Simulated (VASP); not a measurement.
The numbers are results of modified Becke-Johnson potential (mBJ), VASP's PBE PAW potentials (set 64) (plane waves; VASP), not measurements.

Input for VASP

File POSCAR:
```
Sn
1
    6.2460205270     0.0000000000     0.0000000000
    0.0000000000     4.6675532431     0.0000000000
    0.0000000000     0.0000000000     4.7190101778
Sn
4
Direct
  0.0009621407   0.0000000000   0.0000000000
  0.2490378593   0.0000000000   0.5000000000
  0.5009621407   0.5000000000   0.5000000000
  0.7490378593   0.5000000000   0.0000000000
```

### KPOINTS_OPT
```
k-points along high-symmetry lines
15
Line-mode
Reciprocal
  0.000000   0.000000   0.000000 ! GAMMA
  0.500000   0.500000   0.000000 ! S

  0.000000   0.000000   0.000000 ! GAMMA
  0.000000   0.000000   0.500000 ! Z

  0.000000   0.000000   0.000000 ! GAMMA
  0.500000   0.000000   0.000000 ! X

  0.000000   0.000000   0.000000 ! GAMMA
  0.000000   0.500000   0.000000 ! Y

  0.000000   0.000000   0.000000 ! GAMMA
  0.500000   0.000000   0.500000 ! U

  0.000000   0.000000   0.000000 ! GAMMA
  0.000000   0.500000   0.500000 ! T

  0.500000   0.500000   0.000000 ! S
  0.500000   0.500000   0.500000 ! R

  0.000000   0.000000   0.500000 ! Z
  0.500000   0.500000   0.500000 ! R
```

**INCAR**
```
SYSTEM  =  Sn
PREC  =  Accurate; ENCUT  =  400; LREAL  =  .FALSE.
LASPH  =  .TRUE.
EDIFF  =  1E-6; NELM  =  200; ALGO  =  Normal
LMAXMIX  =  4; LMIXTAU  =  .TRUE.
ISMEAR  =  0; SIGMA  =  0.05
METAGGA  =  MBJ
ISIF  =  0
LWAVE  =  .FALSE.; LCHARG  =  .FALSE.; LORBIT  =  11
```

**KPOINTS**
```
Automatic mesh
0
Gamma
4 5 5
0 0 0
```

POTCAR, in this order: Sn_d (PBE.64 set). Program: vasp_std. Read from the step before: WAVECAR.

Output

File OSZICAR:
```
       N       E                     dE             d eps       ncg     rms          rms(c)
DAV:   1     0.117538269503E+04    0.11754E+04   -0.25654E+00  2417   0.143E+01    0.134E+00
DAV:   2     0.117519977758E+04   -0.18292E+00   -0.15255E+00  1782   0.849E+00    0.192E+00
DAV:   3     0.117526625165E+04    0.66474E-01   -0.10159E-01  2879   0.161E+00    0.194E+00
DAV:   4     0.117527312161E+04    0.68700E-02   -0.11210E-03  2487   0.164E-01    0.193E+00
DAV:   5     0.117620007608E+04    0.92695E+00   -0.78731E-02  2439   0.300E+00    0.431E-01
DAV:   6     0.117657114376E+04    0.37107E+00   -0.56744E-02  1795   0.196E+00    0.699E-01
DAV:   7     0.117648836604E+04   -0.82778E-01   -0.17875E-02  1843   0.878E-01    0.398E-01
DAV:   8     0.117636441406E+04   -0.12395E+00   -0.22817E-02  2098   0.140E+00    0.162E-01
DAV:   9     0.117656235011E+04    0.19794E+00   -0.17702E-02  1878   0.127E+00    0.346E-01
DAV:  10     0.117659754245E+04    0.35192E-01   -0.61153E-04  2304   0.142E-01    0.371E-01
DAV:  11     0.117653684089E+04   -0.60702E-01   -0.57180E-03  2387   0.803E-01    0.952E-02
DAV:  12     0.117649991227E+04   -0.36929E-01   -0.10647E-03  2388   0.350E-01    0.512E-02
DAV:  13     0.117649200761E+04   -0.79047E-02   -0.11724E-04  1871   0.748E-02    0.493E-02
DAV:  14     0.117649850901E+04    0.65014E-02   -0.57587E-05  1994   0.662E-02    0.260E-02
DAV:  15     0.117650577846E+04    0.72694E-02   -0.32523E-05  2397   0.526E-02    0.145E-02
DAV:  16     0.117650390747E+04   -0.18710E-02   -0.33873E-05  1990   0.370E-02    0.745E-03
DAV:  17     0.117650722709E+04    0.33196E-02   -0.17181E-05  2105   0.403E-02    0.809E-03
DAV:  18     0.117650376914E+04   -0.34580E-02   -0.35039E-06  1473   0.224E-02    0.210E-03
DAV:  19     0.117650265258E+04   -0.11166E-02   -0.98201E-07  1182   0.698E-03    0.213E-03
DAV:  20     0.117650238170E+04   -0.27088E-03   -0.38338E-07   938   0.663E-03    0.115E-03
DAV:  21     0.117650272679E+04    0.34509E-03   -0.24707E-07   949   0.361E-03    0.683E-04
DAV:  22     0.117650264191E+04   -0.84879E-04   -0.30786E-08   948   0.171E-03    0.594E-04
DAV:  23     0.117650266552E+04    0.23608E-04   -0.10623E-08   948   0.963E-04    0.590E-04
DAV:  24     0.117650270517E+04    0.39653E-04   -0.53281E-09   932   0.515E-04    0.565E-04
DAV:  25     0.117650266937E+04   -0.35806E-04   -0.29709E-09   924   0.403E-04    0.444E-04
DAV:  26     0.117650253127E+04   -0.13810E-03   -0.13003E-08   924   0.140E-03    0.264E-04
DAV:  27     0.117650248776E+04   -0.43504E-04   -0.36432E-09   924   0.543E-04    0.230E-04
DAV:  28     0.117650250359E+04    0.15824E-04   -0.11404E-09   924   0.304E-04    0.146E-04
DAV:  29     0.117650250568E+04    0.20943E-05   -0.66894E-10   924   0.186E-04    0.989E-05
DAV:  30     0.117650250540E+04   -0.27693E-06   -0.43314E-10   924   0.143E-04
   1 F= 0.11765025E+04 E0= 0.11765025E+04  d E =-.855976E-09
       N       E                     dE             ncg
       N       E                     dE             ncg
       N       E                     dE             ncg
       N       E                     dE             ncg
       N       E                     dE             ncg
```

OUTCAR:
```
------------------------ aborting loop because EDIFF is reached ----------------------------------------
  volume of cell :      137.58
      direct lattice vectors                 reciprocal lattice vectors
     6.246020527  0.000000000  0.000000000     0.160101939  0.000000000  0.000000000
     0.000000000  4.667553243  0.000000000     0.000000000  0.214245012  0.000000000
     0.000000000  0.000000000  4.719010178     0.000000000  0.000000000  0.211908846
 POSITION                                       TOTAL-FORCE (eV/Angst)
 -----------------------------------------------------------------------------------
      0.00601      0.00000      0.00000        -0.049979     -0.000000      0.000000
      1.55550      0.00000      2.35951         0.049979      0.000000      0.000000
      3.12902      2.33378      2.35951        -0.049979      0.000000      0.000000
      4.67851      2.33378      0.00000         0.049979      0.000000      0.000000
 -----------------------------------------------------------------------------------
    total drift:                                0.000000      0.000000      0.000000
  FREE ENERGIE OF THE ION-ELECTRON SYSTEM (eV)
  ---------------------------------------------------
  free  energy   TOTEN  =      1176.5025054034 eV

  energy  without entropy=     1176.5025054043  energy(sigma->0) =     1176.50250540

     CMBJ =    1.0000

     CMBJA=   -0.0120

     CMBJB=    1.0230

     CMBJE=    0.5000

    CMBJ =    1.1956

 total charge

# of ion       s       p       d       tot
------------------------------------------
    1        1.032   1.243   9.968  12.242
    2        1.032   1.243   9.968  12.242
    3        1.032   1.243   9.968  12.242
    4        1.032   1.243   9.968  12.242
--------------------------------------------------
tot          4.127   4.971  39.870  48.969
```
(Selected blocks of OUTCAR.)

OUTCAR:
```
 val. band max:        5.5045691519   @ k =   0.0000   0.0000   0.0000

 cond. band min:       5.8706118149   @ k =   0.0000   0.0000   0.0000


 Fermi energy:         5.6875115079

 k-point     1 :       0.0000    0.0000    0.0000
  band No.  band energies     occupation
      1     -16.6356      2.00000
      2     -16.6259      2.00000
      3     -16.6094      2.00000
      4     -16.5960      2.00000
      5     -16.5824      2.00000
      6     -16.5087      2.00000
      7     -16.5054      2.00000
      8     -16.4863      2.00000
      9     -16.4839      2.00000
     10     -16.3483      2.00000
     11     -16.3473      2.00000
     12     -16.3200      2.00000
     13     -16.3106      2.00000
     14     -16.2627      2.00000
     15     -16.2509      2.00000
     16     -16.2300      2.00000
     17     -16.2179      2.00000
     18     -16.1958      2.00000
     19     -16.1951      2.00000
     20     -16.1885      2.00000
     21      -4.8984      2.00000
     22      -1.7057      2.00000
     23      -1.6637      2.00000
     24       2.8892      2.00000
     25       2.9882      2.00000
     26       5.2467      2.00000
     27       5.4261      2.00000
     28       5.5046      2.00000
     29       5.8706      0.00000
     30       6.4127      0.00000
     31       6.5534      0.00000
     32       7.6896      0.00000
     33       7.8871      0.00000

 k-point     2 :       0.2500    0.0000    0.0000
  band No.  band energies     occupation
      1     -16.6303      2.00000
      2     -16.6203      2.00000
      3     -16.6047      2.00000
      4     -16.6024      2.00000
      5     -16.5897      2.00000
      6     -16.5450      2.00000
      7     -16.4932      2.00000
      8     -16.4906      2.00000
      9     -16.4122      2.00000
     10     -16.4075      2.00000
     11     -16.3811      2.00000
     12     -16.2888      2.00000
     13     -16.2700      2.00000
     14     -16.2574      2.00000
     15     -16.2521      2.00000
...
```

mBJ is a potential without an energy functional, so only the levels count. The band edges printed above are those of the 4×5×5 mesh alone: with the k-points along the high-symmetry lines included there is no gap, and the cell comes out metallic. Unless said otherwise, spin-orbit coupling is left out, though it shifts the bands of the heavy elements here.

The compound is Sn in the diamond structure, grey tin, stable below 13 °C. This cell is a periodic model of a strained (110) film, distorted to orthorhombic (Imma): its edges are 6.246, 4.668 and 4.719 Å, against 6.489, 4.588 and 4.588 Å for the cubic structure.
